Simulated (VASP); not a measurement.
OSZICAR of a VASP run for the elastic constants of ZrB2 (AlB2 type) by finite differences (IBRION = 6), in which the ions are displaced and the cell is strained in turn:

### OSZICAR
```
...
       N       E                     dE             d eps       ncg     rms          rms(c)
DAV:   1    -0.264032014471E+02   -0.73202E-02   -0.11266E+00  6702   0.107E+01    0.725E-01
DAV:   2    -0.263947466057E+02    0.84548E-02   -0.26493E-02  7110   0.161E+00    0.406E-01
DAV:   3    -0.263940908252E+02    0.65578E-03   -0.13561E-02  7552   0.118E+00    0.784E-02
DAV:   4    -0.263949716797E+02   -0.88085E-03   -0.48666E-04  6987   0.240E-01    0.227E-02
DAV:   5    -0.263956146253E+02   -0.64295E-03   -0.65180E-05  7632   0.744E-02    0.350E-03
DAV:   6    -0.263956381379E+02   -0.23513E-04   -0.15280E-06  6984   0.129E-02    0.121E-03
DAV:   7    -0.263956538610E+02   -0.15723E-04   -0.86550E-08  5414   0.249E-03    0.193E-04
DAV:   8    -0.263956541691E+02   -0.30806E-06   -0.13379E-08  3716   0.926E-04    0.594E-05
DAV:   9    -0.263956542341E+02   -0.65085E-07   -0.26889E-09  3601   0.416E-04
  10 F= -.26395654E+02 E0= -.26395591E+02  d E =-.188766E-03
       N       E                     dE             d eps       ncg     rms          rms(c)
DAV:   1    -0.264433526249E+02   -0.47698E-01   -0.13489E+00  6877   0.108E+01    0.121E+00
DAV:   2    -0.264084679612E+02    0.34885E-01   -0.39044E-02  7353   0.203E+00    0.623E-01
DAV:   3    -0.263956008409E+02    0.12867E-01   -0.26719E-02  7537   0.168E+00    0.101E-01
DAV:   4    -0.263956554792E+02   -0.54638E-04   -0.56872E-04  6677   0.273E-01    0.406E-02
DAV:   5    -0.263956542777E+02    0.12015E-05   -0.14112E-05  8458   0.332E-02    0.390E-03
DAV:   6    -0.263956543158E+02   -0.38076E-07   -0.34608E-07  6826   0.579E-03
  11 F= -.26395654E+02 E0= -.26395591E+02  d E =-.188720E-03
       N       E                     dE             d eps       ncg     rms          rms(c)
DAV:   1    -0.264102305912E+02   -0.14576E-01   -0.82129E-01  6967   0.829E+00    0.762E-01
DAV:   2    -0.263981320506E+02    0.12099E-01   -0.19963E-02  7249   0.144E+00    0.426E-01
DAV:   3    -0.263947134354E+02    0.34186E-02   -0.13803E-02  7692   0.123E+00    0.776E-02
DAV:   4    -0.263954209123E+02   -0.70748E-03   -0.63511E-04  6805   0.279E-01    0.146E-02
DAV:   5    -0.263956403718E+02   -0.21946E-03   -0.30632E-05  7750   0.578E-02    0.320E-03
DAV:   6    -0.263956510890E+02   -0.10717E-04   -0.99456E-07  7244   0.989E-03    0.139E-03
DAV:   7    -0.263956553636E+02   -0.42746E-05   -0.24980E-08  4875   0.150E-03    0.253E-04
DAV:   8    -0.263956559568E+02   -0.59329E-06   -0.43685E-09  3651   0.640E-04    0.511E-05
DAV:   9    -0.263956559669E+02   -0.10015E-07   -0.11744E-09  3336   0.292E-04
  12 F= -.26395656E+02 E0= -.26395593E+02  d E =-.189454E-03
       N       E                     dE             d eps       ncg     rms          rms(c)
DAV:   1    -0.264428940765E+02   -0.47238E-01   -0.14207E+00  6492   0.109E+01    0.121E+00
DAV:   2    -0.264084902704E+02    0.34404E-01   -0.42666E-02  7458   0.208E+00    0.623E-01
DAV:   3    -0.263956028556E+02    0.12887E-01   -0.26704E-02  7652   0.168E+00    0.985E-02
DAV:   4    -0.263956559675E+02   -0.53112E-04   -0.57483E-04  6628   0.271E-01    0.450E-02
DAV:   5    -0.263956559408E+02    0.26756E-07   -0.11930E-05  8723   0.299E-02    0.425E-03
DAV:   6    -0.263956559873E+02   -0.46580E-07   -0.29720E-07  6473   0.532E-03
  13 F= -.26395656E+02 E0= -.26395593E+02  d E =-.189430E-03
       N       E                     dE             d eps       ncg     rms          rms(c)
DAV:   1    -0.264021086104E+02   -0.64527E-02   -0.12904E+00  4110   0.131E+01    0.472E-01
DAV:   2    -0.264005732419E+02    0.15354E-02   -0.37065E-02  5225   0.205E+00    0.293E-01
DAV:   3    -0.263994525954E+02    0.11206E-02   -0.79266E-03  5049   0.934E-01    0.272E-02
DAV:   4    -0.263998302818E+02   -0.37769E-03   -0.30099E-04  5001   0.177E-01    0.965E-03
DAV:   5    -0.263998508815E+02   -0.20600E-04   -0.42824E-06  5309   0.206E-02    0.322E-03
DAV:   6    -0.263998572235E+02   -0.63420E-05   -0.20299E-07  4138   0.500E-03    0.583E-04
DAV:   7    -0.263998573494E+02   -0.12596E-06   -0.16124E-08  2880   0.165E-03    0.194E-04
DAV:   8    -0.263998574435E+02   -0.94029E-07   -0.30543E-09  2505   0.614E-04
  14 F= -.26399857E+02 E0= -.26399771E+02  d E =-.258102E-03
       N       E                     dE             d eps       ncg     rms          rms(c)
DAV:   1    -0.263945995261E+02    0.52578E-02   -0.22242E+00  4045   0.172E+01    0.172E-01
DAV:   2    -0.263998990260E+02   -0.52995E-02   -0.59322E-02  4985   0.258E+00    0.866E-02
DAV:   3    -0.263998698892E+02    0.29137E-04   -0.43318E-04  5288   0.185E-01    0.432E-02
DAV:   4    -0.263998572240E+02    0.12665E-04   -0.33797E-05  5185   0.626E-02    0.632E-03
DAV:   5    -0.263998574402E+02   -0.21620E-06   -0.78036E-07  4983   0.111E-02    0.267E-03
DAV:   6    -0.263998574578E+02   -0.17546E-07   -0.14211E-07  4414   0.420E-03
  15 F= -.26399857E+02 E0= -.26399771E+02  d E =-.258094E-03
       N       E                     dE             d eps       ncg     rms          rms(c)
DAV:   1    -0.263959591255E+02    0.38983E-02   -0.15566E+00  1820   0.149E+01    0.132E-01
DAV:   2    -0.263998101163E+02   -0.38510E-02   -0.42010E-02  2145   0.230E+00    0.660E-02
DAV:   3    -0.263997549816E+02    0.55135E-04   -0.34595E-04  2424   0.172E-01    0.296E-02
DAV:   4    -0.263997430489E+02    0.11933E-04   -0.37408E-05  2265   0.681E-02    0.715E-03
DAV:   5    -0.263997433598E+02   -0.31090E-06   -0.59418E-06  2155   0.283E-02    0.139E-03
DAV:   6    -0.263997435079E+02   -0.14813E-06   -0.28624E-07  2218   0.633E-03    0.734E-04
DAV:   7    -0.263997437645E+02   -0.25659E-06   -0.53889E-08  1230   0.325E-03    0.192E-04
DAV:   8    -0.263997438237E+02   -0.59261E-07   -0.98491E-09  1135   0.104E-03
  16 F= -.26399744E+02 E0= -.26399657E+02  d E =-.261579E-03
       N       E                     dE             d eps       ncg     rms          rms(c)
DAV:   1    -0.263923716447E+02    0.73721E-02   -0.30470E+00  1820   0.210E+01    0.240E-01
DAV:   2    -0.263998688690E+02   -0.74972E-02   -0.85649E-02  2195   0.314E+00    0.109E-01
DAV:   3    -0.263997564687E+02    0.11240E-03   -0.76008E-04  2517   0.230E-01    0.501E-02
DAV:   4    -0.263997434963E+02    0.12972E-04   -0.68075E-05  2280   0.685E-02    0.148E-02
DAV:   5    -0.263997438863E+02   -0.39004E-06   -0.73651E-06  2163   0.266E-02    0.216E-03
DAV:   6    -0.263997438712E+02    0.15090E-07   -0.14286E-07  2081   0.489E-03
  17 F= -.26399744E+02 E0= -.26399657E+02  d E =-.261612E-03
       N       E                     dE             d eps       ncg     rms          rms(c)
DAV:   1    -0.263980174968E+02    0.17264E-02   -0.94906E-01  6770   0.116E+01    0.128E-01
DAV:   2    -0.263998577425E+02   -0.18402E-02   -0.23523E-02  8515   0.169E+00    0.770E-02
DAV:   3    -0.263996481508E+02    0.20959E-03   -0.70627E-04  8822   0.196E-01    0.117E-02
DAV:   4    -0.263996452141E+02    0.29366E-05   -0.47770E-05  8515   0.523E-02    0.814E-03
DAV:   5    -0.263996402888E+02    0.49253E-05   -0.10432E-05  8540   0.222E-02    0.934E-04
DAV:   6    -0.263996401947E+02    0.94083E-07   -0.96706E-07  8215   0.691E-03
  18 F= -.26399640E+02 E0= -.26399572E+02  d E =-.205375E-03
       N       E                     dE             d eps       ncg     rms          rms(c)
DAV:   1    -0.264011459158E+02   -0.15056E-02   -0.44929E-01  6775   0.429E+00    0.240E-01
DAV:   2    -0.264000642439E+02    0.10817E-02   -0.42377E-03  9040   0.446E-01    0.121E-01
DAV:   3    -0.263996354432E+02    0.42880E-03   -0.12593E-03  8058   0.224E-01    0.135E-02
DAV:   4    -0.263996402135E+02   -0.47703E-05   -0.74655E-05  8395   0.615E-02    0.954E-03
DAV:   5    -0.263996401191E+02    0.94385E-07   -0.90488E-07  8609   0.937E-03
  19 F= -.26399640E+02 E0= -.26399572E+02  d E =-.205449E-03
       N       E                     dE             d eps       ncg     rms          rms(c)
DAV:   1    -0.264011649943E+02   -0.15248E-02   -0.37995E-01  2444   0.410E+00    0.148E-01
DAV:   2    -0.264006784012E+02    0.48659E-03   -0.31032E-03  3284   0.423E-01    0.817E-02
DAV:   3    -0.264003355927E+02    0.34281E-03   -0.45973E-04  2844   0.140E-01    0.225E-02
DAV:   4    -0.264002840397E+02    0.51553E-04   -0.75996E-05  3214   0.641E-02    0.639E-03
DAV:   5    -0.264002788447E+02    0.51951E-05   -0.69299E-06  3059   0.182E-02    0.188E-03
DAV:   6    -0.264002820195E+02   -0.31748E-05   -0.53931E-07  3144   0.665E-03    0.534E-04
DAV:   7    -0.264002844760E+02   -0.24565E-05   -0.26153E-08  1587   0.154E-03    0.201E-04
DAV:   8    -0.264002859142E+02   -0.14382E-05   -0.38326E-09  1522   0.652E-04    0.381E-05
DAV:   9    -0.264002861964E+02   -0.28219E-06   -0.69537E-10  1417   0.239E-04    0.108E-05
DAV:  10    -0.264002863226E+02   -0.12623E-06   -0.18083E-10  1367   0.102E-04    0.451E-06
DAV:  11    -0.264002863450E+02   -0.22469E-07   -0.71861E-11  1332   0.591E-05
  20 F= -.26400286E+02 E0= -.26400204E+02  d E =-.246960E-03
       N       E                     dE             d eps       ncg     rms          rms(c)
DAV:   1    -0.264016626266E+02   -0.13763E-02   -0.67993E-01  2449   0.531E+00    0.226E-01
DAV:   2    -0.264006021217E+02    0.10605E-02   -0.60042E-03  3249   0.630E-01    0.117E-01
DAV:   3    -0.264002858632E+02    0.31626E-03   -0.98079E-04  2919   0.209E-01    0.280E-02
DAV:   4    -0.264002862600E+02   -0.39686E-06   -0.86466E-05  3064   0.827E-02    0.112E-02
DAV:   5    -0.264002864866E+02   -0.22656E-06   -0.18616E-06  3165   0.108E-02    0.359E-03
DAV:   6    -0.264002864398E+02    0.46772E-07   -0.19029E-07  2472   0.420E-03
  21 F= -.26400286E+02 E0= -.26400204E+02  d E =-.246959E-03
```

Problem. Which electronic solver shows in the log?

Solution. It is blocked Davidson (ALGO = Normal, or the opening steps of other solvers). The INCAR had ALGO = Normal.

Problem. Is the final energy converged electronically, and is it the energy of the relaxed crystal?

Solution. It is converged electronically, but it belongs to the last distorted geometry, not to the relaxed crystal, whose energy is lower (-26.4014 eV). The settings were EDIFF = 1E-7, NELM = 100 (PBEsol GGA, plane waves, VASP's PBE PAW potentials (set 64)).

The compound is ZrB2 in the AlB2 type structure. It was relaxed first.
